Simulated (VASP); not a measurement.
Level of theory: PBE GGA, VASP's PBE PAW potentials (set 64) (plane waves; VASP 6.6.1).

VASP ran on this input.

**POSCAR**
```
KCl
1
    0.0000000000     2.8911357610     2.8911357610
    2.8911357610     0.0000000000     2.8911357610
    2.8911357610     2.8911357610     0.0000000000
K Cl
1 1
Direct
  0.0000000000   0.0000000000   0.0000000000
  0.5000000000   0.5000000000   0.5000000000
```

**KPOINTS**
```
K-points
0
Gamma
  8 8 8
0 0 0
```

**INCAR**
```
SYSTEM = KCl
PREC = Accurate
ENCUT = 500
EDIFF = 1E-6
NELM = 100
ALGO = Normal
LREAL = .FALSE.
LASPH = .TRUE.
ISMEAR = 0
SIGMA = 0.05
GGA = PE
LWAVE = .FALSE.
LCHARG = .FALSE.
IBRION = 2
ISIF = 3
NSW = 40
EDIFFG = -0.02
PSTRESS = 200
```

POTCAR, in this order: K_sv Cl (PBE.64 set). Program: vasp_std.

Energy and stress use the plane-wave basis of the starting cell.

Question: Estimate the energy per atom (σ→0), volume per atom, band gap (on the k-mesh).

Answer: 
```
Item                              Result
------------------------  --------------
energy per atom (σ→0)     -2.940 eV/atom
band gap (on the k-mesh)         5.79 eV
volume per atom            21.19 Å³/atom
```

### OSZICAR
```
...
DAV:   3    -0.587611304409E+01    0.17516E+00   -0.44126E-01  1232   0.599E+00    0.260E+00
DAV:   4    -0.587757165906E+01   -0.14586E-02   -0.21168E-02  1328   0.936E-01    0.123E+00
DAV:   5    -0.587967320948E+01   -0.21016E-02   -0.21205E-02  1184   0.880E-01    0.256E-01
DAV:   6    -0.587945454523E+01    0.21866E-03   -0.42588E-04  1012   0.202E-01    0.103E-01
DAV:   7    -0.587943200202E+01    0.22543E-04   -0.21363E-04  1156   0.107E-01    0.239E-02
DAV:   8    -0.587943358712E+01   -0.15851E-05   -0.62557E-06   872   0.319E-02    0.149E-02
DAV:   9    -0.587943396739E+01   -0.38027E-06   -0.21984E-07   592   0.524E-03
   3 F= -.58845747E+00 E0= -.58845747E+00  d E =-.206894E+00
```

The compound is KCl in the rock salt structure. This run relaxes it under an external pressure of 20 GPa, where real KCl has the CsCl structure instead, so the rock salt cell is hypothetical here. F and E0 in the last line of OSZICAR include the pressure–volume term; the energy per atom doesn't. Symmetry was kept, so distortions that lower it aren't found.
